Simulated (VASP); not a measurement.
All values below come from PBE GGA, VASP's PBE PAW potentials (set 64) (plane waves; VASP).

A VASP calculation is set up with these files.

### POSCAR
```
Au(211) slab
1.0
  7.1971897833   0.0000000000   0.0000000000
  0.0000000000   2.9382408867   0.0000000000
  0.0000000000   0.0000000000  25.4552005570
Au
12
Cart
  4.9006805241   0.7345602217   8.2586018291
  0.0541012598   2.2036806650   8.9086634966
  2.3678868347   0.7345602217   9.6499583287
  4.7025408421   2.2036806650  10.6807988125
  7.1736792078   0.7345602217  11.4529466332
  2.3640511536   2.2036806650  12.2870663462
  4.8331386297   0.7345602217  13.1681342108
  0.0235105755   2.2036806650  14.0022539238
  2.4946489412   0.7345602217  14.7744017445
  4.8293029486   2.2036806650  15.8052422283
  7.1430885235   0.7345602217  16.5465370604
  2.2965092592   2.2036806650  17.1965987279
```

File KPOINTS:
```
Automatic mesh
0
Gamma
4 9 1
0 0 0
```

INCAR:
```
! general
SYSTEM =Au(211) slab
PREC   =Normal
ENCUT  =400
LREAL  =.FALSE.   ! projection in real space or not
LASPH  =.TRUE.

! electronic loop
EDIFF  =1E-5   ! SCF stop (eV)
NELM   =100
NELMIN =4
ALGO   =Normal
LMAXMIX=6   ! l cut-off of mixed one-centre charges

! smearing
ISMEAR =1
SIGMA  =0.1

! functional
GGA    =PE   ! PBE

! ions
IBRION =2   ! conjugate gradients
NSW    =120   ! most ionic steps
ISIF   =2
EDIFFG =-0.03   ! ionic stop

! output
LWAVE  =.TRUE.
LCHARG =.FALSE.

! other
LDIPOL =.TRUE.
IDIPOL =3
DIPOL  =0.5 0.5 0.5
```

POTCAR, in this order: Au (PBE.64 set). Program: vasp_std.

What VASP printed:

### OSZICAR
```
       N       E                     dE             d eps       ncg     rms          rms(c)
DAV:   1     0.813430453547E+03    0.81343E+03   -0.51759E+04  2370   0.117E+03
DAV:   2     0.116559653132E+02   -0.80177E+03   -0.74534E+03  2771   0.265E+02
DAV:   3    -0.381282148997E+02   -0.49784E+02   -0.47679E+02  2726   0.594E+01
DAV:   4    -0.394540919473E+02   -0.13259E+01   -0.13181E+01  2800   0.984E+00
DAV:   5    -0.394916075029E+02   -0.37516E-01   -0.37500E-01  2748   0.167E+00    0.248E+01
DAV:   6    -0.367304049885E+02    0.27612E+01   -0.83721E+00  2574   0.134E+01    0.172E+01
DAV:   7    -0.366448916206E+02    0.85513E-01   -0.14958E+00  2530   0.871E+00    0.605E+00
DAV:   8    -0.365914475010E+02    0.53444E-01   -0.73394E-01  2484   0.941E+00    0.223E+00
DAV:   9    -0.365445403469E+02    0.46907E-01   -0.11109E-01  2665   0.342E+00    0.325E-01
DAV:  10    -0.365447903700E+02   -0.25002E-03   -0.18935E-02  2688   0.669E-01    0.110E-01
DAV:  11    -0.365449572262E+02   -0.16686E-03   -0.93369E-04  2585   0.165E-01    0.902E-02
DAV:  12    -0.365450960181E+02   -0.13879E-03   -0.16318E-04  2647   0.659E-02    0.278E-02
DAV:  13    -0.365451506741E+02   -0.54656E-04   -0.22531E-05  1687   0.239E-02    0.451E-03
DAV:  14    -0.365451816042E+02   -0.30930E-04   -0.46373E-06  1550   0.786E-03    0.290E-03
DAV:  15    -0.365452039399E+02   -0.22336E-04   -0.20309E-06  1514   0.473E-03    0.143E-03
DAV:  16    -0.365452212525E+02   -0.17313E-04   -0.14576E-06  1506   0.298E-03    0.769E-04
DAV:  17    -0.365452320662E+02   -0.10814E-04   -0.98701E-07  1499   0.196E-03    0.399E-04
DAV:  18    -0.365452336613E+02   -0.15951E-05   -0.16631E-07  1423   0.123E-03
   1 F= -.36545234E+02 E0= -.36545803E+02  d E =-.365452E+02
       N       E                     dE             d eps       ncg     rms          rms(c)
DAV:   1    -0.365453939707E+02   -0.16190E-03   -0.90406E-02  2447   0.902E-01    0.332E-02
DAV:   2    -0.365454830421E+02   -0.89071E-04   -0.90671E-04  2623   0.127E-01    0.204E-02
DAV:   3    -0.365454779890E+02    0.50531E-05   -0.29041E-05  1752   0.213E-02    0.134E-02
DAV:   4    -0.365454773584E+02    0.63062E-06   -0.18001E-05  1409   0.148E-02
   2 F= -.36545477E+02 E0= -.36546063E+02  d E =-.243697E-03
```

**OUTCAR**
```
------------------------ aborting loop because EDIFF is reached ----------------------------------------
  FORCE on cell =-STRESS in cart. coord.  units (eV):
  Direction    XX          YY          ZZ          XY          YZ          ZX
  --------------------------------------------------------------------------------------
  Total       -2.4820047     -4.2046469     -0.2553860      0.0000000      0.0000000     -0.3590169
  in kB       -7.3873096    -12.5144923     -0.7601177      0.0000000      0.0000000     -1.0685592
  external PRESSURE =      -6.8873065 kB  Pullay stress =       0.0000000 kB
  volume of cell :      538.30
      direct lattice vectors                 reciprocal lattice vectors
     7.197189783  0.000000000  0.000000000     0.138943119  0.000000000  0.000000000
     0.000000000  2.938240887  0.000000000     0.000000000  0.340339693  0.000000000
     0.000000000  0.000000000 25.455200557     0.000000000  0.000000000  0.039284703
 POSITION                                       TOTAL-FORCE (eV/Angst)
 -----------------------------------------------------------------------------------
      4.90180      0.73456      8.25933         0.019336     -0.000000      0.012550
      0.05461      2.20368      8.90896         0.010319     -0.000000      0.002658
      2.36742      0.73456      9.64949         0.000705     -0.000000     -0.004968
      4.70409      2.20368     10.68071         0.019887     -0.000000     -0.000075
      7.17421      0.73456     11.45280         0.013113     -0.000000     -0.002252
      2.36336      2.20368     12.28816        -0.005013     -0.000000      0.014798
      4.83383      0.73456     13.16704         0.005013     -0.000000     -0.014798
      0.02298      2.20368     14.00240        -0.013113      0.000000      0.002252
      2.49310      0.73456     14.77449        -0.019887     -0.000000      0.000075
      4.82977      2.20368     15.80571        -0.000705     -0.000000      0.004968
      7.14258      0.73456     16.54624        -0.010319     -0.000000     -0.002658
      2.29539      2.20368     17.19587        -0.019336      0.000000     -0.012550
 -----------------------------------------------------------------------------------
    total drift:                               -0.000000      0.000000      0.000000
  FREE ENERGIE OF THE ION-ELECTRON SYSTEM (eV)
  ---------------------------------------------------
  free  energy   TOTEN  =       -36.5454773584 eV

  energy  without entropy=      -36.5472350368  energy(sigma->0) =      -36.54606325

 reached required accuracy - stopping structural energy minimisation
```
(Selected blocks of OUTCAR.)

### CONTCAR
```
Au(211) slab
   1.00000000000000
     7.1971897832999998    0.0000000000000000    0.0000000000000000
     0.0000000000000000    2.9382408867000001    0.0000000000000000
     0.0000000000000000    0.0000000000000000   25.4552005570000013
  Au
    12
Direct
     0.6810717392089661    0.2500000000000000    0.3244654335129216
     0.0075874386860274    0.7500000000000000    0.3499856872401328
     0.3289361871109149    0.2500000000000000    0.3790773442508150
     0.6536006668784098    0.7500000000000000    0.4195887089534518
     0.9968069513762915    0.2500000000000000    0.4499199338667952
     0.3283727347231659    0.7500000000000000    0.4827367208964151
     0.6716272652768341    0.2500000000000000    0.5172632791035849
     0.0031930486237085    0.7500000000000000    0.5500800661332048
     0.3463993331215902    0.2500000000000000    0.5804112910465482
     0.6710638128890850    0.7500000000000000    0.6209226557491850
     0.9924125613139726    0.2500000000000000    0.6500143127598672
     0.3189282607910339    0.7500000000000000    0.6755345664870784
```

The cell is a thin slab with vacuum, built from Au (fcc): (211) face.
